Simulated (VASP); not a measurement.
# BaHRh (P4/mmm) in VASP: a series of runs, part 2 of 2

VASP 6.6.1.

## 3. Relaxation of cell and atoms, rSCAN

Input file INCAR:

```
PREC = Accurate
ENCUT = 600
EDIFF = 1E-6
ISMEAR = 0
SIGMA = 0.05
LREAL = F
LASPH = T
NELM = 60
ALGO = Normal
ISIF = 3
LWAVE = F
LCHARG = F
METAGGA = RSCAN
LMIXTAU = T
IBRION = 2
NSW = 40
EDIFFG = -0.02
```

Input file KPOINTS:

```
Automatic mesh
0
Gamma
  7 7 7
```

Input file POSCAR:

```
BaHRh
1.0
    3.7663947300      0.0000000000      0.0000000000
    0.0000000000      3.7663947300      0.0000000000
    0.0000000000      0.0000000000      3.8438360900
Ba H Rh
1 1 1
Direct
    0.0000000000      0.0000000000      0.0000000000
    0.5000000000      0.5000000000      0.0000000000
    0.5000000000      0.5000000000      0.5000000000
```

Potentials or basis: VASP PAW PBE potentials, release 64 (Ba_sv, H, Rh_pv).

Launch:

```
$ cat potpaw_PBE.64/Ba_sv/POTCAR potpaw_PBE.64/H/POTCAR potpaw_PBE.64/Rh_pv/POTCAR > POTCAR
$ mpirun -np 1 vasp_std > vasp.out
```

It took 6.4 min on 1 thread of Intel Xeon 6975P-C (Granite Rapids), shared host; peak memory 0.23 GiB.

The run converged. Its results:

```
Free energy                            : -93.4036 eV
Relaxed volume                         : 19.40 Å³/atom
Relaxed cell                           : a = 4.070 Å, b = 4.070 Å, c = 3.513 Å, α = 90.00°, β = 90.00°, γ = 90.00°
Space group after relaxing (to 0.05 Å) : P4/mmm (No. 123)
Energy gained by relaxing              : 120.6 meV/atom
Ionic steps                            : 7
Pressure after relaxing                : -0.1 GPa
Band gap on the k mesh                 : 0.53 eV, indirect (least direct gap 0.83 eV)
```

Stress tensor (GPa, compression positive):
```
-0.13  0.00  0.00
 0.00 -0.13  0.00
 0.00  0.00  0.09
```

The path:
```csv
step,energy change (eV),largest force (eV/Å),pressure (GPa),volume (Å³)
1,0.0000,0.0000,2.64,54.53
2,-0.2452,0.0000,0.30,56.82
3,-0.3514,0.0000,-0.97,58.73
4,-0.3571,0.0000,-1.20,59.25
5,-0.3569,0.0000,-1.18,59.16
6,-0.3606,0.0000,0.47,57.74
7,-0.3617,0.0000,-0.06,58.19
```

Final structure:
```
Ba H Rh
1.0
     4.07006    0.00000    0.00000
     0.00000    4.07006    0.00000
     0.00000    0.00000    3.51257
Ba H Rh
1 1 1
Direct
  0.00000 0.00000 0.00000
  0.50000 0.50000 0.00000
  0.50000 0.50000 0.50000
```

Levels at points of the mesh, in eV from the valence-band top:
| k point | band 9 | band 10 | band 11 | band 12 | band 13 | band 14 | band 15 | band 16 | band 17 |
| --- | --- | --- | --- | --- | --- | --- | --- | --- | --- |
| (0.00, 0.00, 0.00) | -2.45 | -1.94 | -0.81 | -0.57 | -0.57 | 2.46 | 3.50 | 6.73 | 6.73 |

Caveat: the PAW data sets were made with another functional, which shifts forces and pressure a little; spin-orbit coupling is left out, which moves the levels of the heavy elements; an odd mesh through Γ misses points on the zone boundary, where band edges often lie.

## 4. Relaxation of the atoms, r2SCAN (atoms moved at random, drawn with an rms of 0.1 Å)

Input file run.py:

```python
from ase.calculators.vasp import Vasp
from ase.io import read
from ase.optimize import LBFGS

atoms = read('POSCAR')
calc = Vasp(
    directory='calc',
    xc='r2scan',
    pp='PBE',
    setups='recommended',
    prec='Accurate',
    encut=520,
    ediff=1e-06,
    ismear=0,
    sigma=0.05,
    lreal=False,
    lasph=True,
    nelm=80,
    algo='Normal',
    isif=2,
    lwave=False,
    lcharg=False,
    lmixtau=True,
    kpts=[5, 5, 5],
    gamma=True,
)
atoms.calc = calc
opt = LBFGS(atoms, trajectory='relax.traj')
converged = opt.run(fmax=0.005, steps=40)
print('converged:', converged)

print('energy (eV):', atoms.get_potential_energy())
print('free energy (eV):', atoms.get_potential_energy(force_consistent=True))
print('forces (eV/A):')
print(atoms.get_forces())
print('stress (eV/A^3, Voigt):', atoms.get_stress())
print('Fermi level (eV):', calc.get_fermi_level())
print('cell (A, degrees):', atoms.cell.cellpar())
print('volume (A^3):', atoms.get_volume())
print('scaled positions:')
print(atoms.get_scaled_positions())
```

Input file POSCAR:

```
BaHRh
1.0
    3.7663947300      0.0000000000      0.0000000000
    0.0000000000      3.7663947300      0.0000000000
    0.0000000000      0.0000000000      3.8438360900
Ba H Rh
1 1 1
Direct
    0.0246100000      0.0188000000      0.0025430000
    0.4969570000      0.5004180000     -0.0023100000
    0.5177630000      0.4882310000      0.4927050000
```

Potentials or basis: VASP PAW PBE potentials, release 64 (Ba_sv, H, Rh_pv).

Launch:

```
$ python run.py
```

The program printed:

```text
Step     Time          Energy          fmax
LBFGS:    0 --:--:--      -54.568087        0.495063
LBFGS:    1 --:--:--      -54.574633        0.447851
LBFGS:    2 --:--:--      -54.606925        0.047259
LBFGS:    3 --:--:--      -54.607017        0.042067
LBFGS:    4 --:--:--      -54.607159        0.035397
LBFGS:    5 --:--:--      -54.607319        0.027247
LBFGS:    6 --:--:--      -54.607398        0.010957
LBFGS:    7 --:--:--      -54.607412        0.003573
converged: True
energy (eV): -54.60622846
free energy (eV): -54.60741195
forces (eV/A):
[[ 0.00066355  0.00093281 -0.00303935]
 [-0.00292552  0.00050182  0.00198861]
 [ 0.00226197 -0.00143463  0.00105074]]
stress (eV/A^3, Voigt): [-5.06164733e-02 -5.06268217e-02  5.01608328e-02  7.67106438e-07
 -1.45128194e-06  2.77420725e-06]
Fermi level (eV): 4.95928713
cell (A, degrees): [ 3.76639473  3.76639473  3.84383609 90.         90.         90.        ]
volume (A^3): 54.527618100904924
scaled positions:
[[0.01307258 0.00245559 0.99828596]
 [0.51325576 0.50245179 0.99690049]
 [0.51300166 0.50254162 0.49775154]]
```

OUTCAR:

```text
ENCUT = 520.000000
   EDIFF = 1.00e-06
   METAGGA = R2SCAN
   PREC = Accurate
   ISIF = 2
   ISMEAR = 0
[... 708 lines left out ...]
      0.04924      0.00925      3.83725         0.000664      0.000933     -0.003039
      1.93312      1.89243      3.83192        -0.002926      0.000502      0.001989
      1.93217      1.89277      1.91328         0.002262     -0.001435      0.001051
 -----------------------------------------------------------------------------------
    total drift:                               -0.000050      0.000177     -0.000263

  FREE ENERGIE OF THE ION-ELECTRON SYSTEM (eV)
  ---------------------------------------------------
  free  energy   TOTEN  =       -54.6074119506 eV

  energy  without entropy=      -54.6050449658  energy(sigma->0) =      -54.60622846
```

INCAR:

```text
ENCUT = 520.000000
SIGMA = 0.050000
EDIFF = 1.00e-06
ALGO = Normal
METAGGA = R2SCAN
PREC = Accurate
ISIF = 2
ISMEAR = 0
NELM = 80
LASPH = .TRUE.
LCHARG = .FALSE.
LWAVE = .FALSE.
LMIXTAU = .TRUE.
LREAL = .FALSE.
```

Wall time 12 min (1 thread of Intel Xeon 6975P-C (Granite Rapids), shared host); peak memory 0.21 GiB.

What came out:

| Item | Value |
| --- | --- |
| Free energy | -54.6074 eV |
| Energy gained by relaxing | 13.1 meV/atom |
| Ionic steps | 8 |
| Pressure after relaxing | 2.7 GPa |
| Largest force after relaxing | 0.004 eV/Å |
| Band gap on the k mesh | none (metal or under the smearing width) |

Forces in eV/Å, atoms in the order of the input:
```
Ba   0.001  0.001 -0.003
H   -0.003  0.001  0.002
Rh   0.002 -0.001  0.001
```

Stress tensor (GPa, compression positive):
```
 8.11  0.00  0.00
 0.00  8.11  0.00
 0.00  0.00 -8.04
```

Step by step:
```tsv
step	energy change (eV)	largest force (eV/Å)	pressure (GPa)
1	0.0000	0.4951	2.96
2	-0.0065	0.4479	2.92
3	-0.0389	0.0473	2.73
4	-0.0390	0.0421	2.73
5	-0.0391	0.0354	2.73
6	-0.0393	0.0272	2.73
7	-0.0394	0.0110	2.73
8	-0.0394	0.0036	2.73
```

Final structure:
```
CELL_PARAMETERS angstrom
3.76639 0.00000 0.00000
0.00000 3.76639 0.00000
0.00000 0.00000 3.84384
ATOMIC_POSITIONS crystal
Ba 0.01307 0.00246 0.99829
H 0.51326 0.50245 0.99690
Rh 0.51300 0.50254 0.49775
```

Caveat: the PAW data sets were made with another functional, which shifts forces and pressure a little. The run has no spin-orbit coupling, so splittings on Ba are missing.

## 5. Overview

```csv
task,level,cell,k mesh,cutoff (eV),optimiser,gap on the mesh (eV),pressure (GPa),relaxed volume (Å³/atom)
relaxation of cell and atoms,r2SCAN,relaxed,7 × 7 × 7,600,-,0.54,0.0,19.40
relaxation of cell and atoms,rSCAN,relaxed,7 × 7 × 7,600,-,0.53,-0.1,19.40
relaxation of the atoms,r2SCAN,"atoms relaxed from: atoms moved at random, drawn with an rms of 0.1 Å",5 × 5 × 5,520,LBFGS,none,2.7,-
```

Alike in all rows: potentials or basis VASP PAW PBE potentials, release 64 (Ba_sv, H, Rh_pv); no spin polarisation; smearing gaussian 0.05 eV.

Caveats: the PAW data sets were made with another functional, which shifts forces and pressure a little; spin-orbit coupling is left out, which moves the levels of the heavy elements (some runs); an odd mesh through Γ misses points on the zone boundary, where band edges often lie (some runs).

Absolute energies hang on the potentials; compare differences alone.
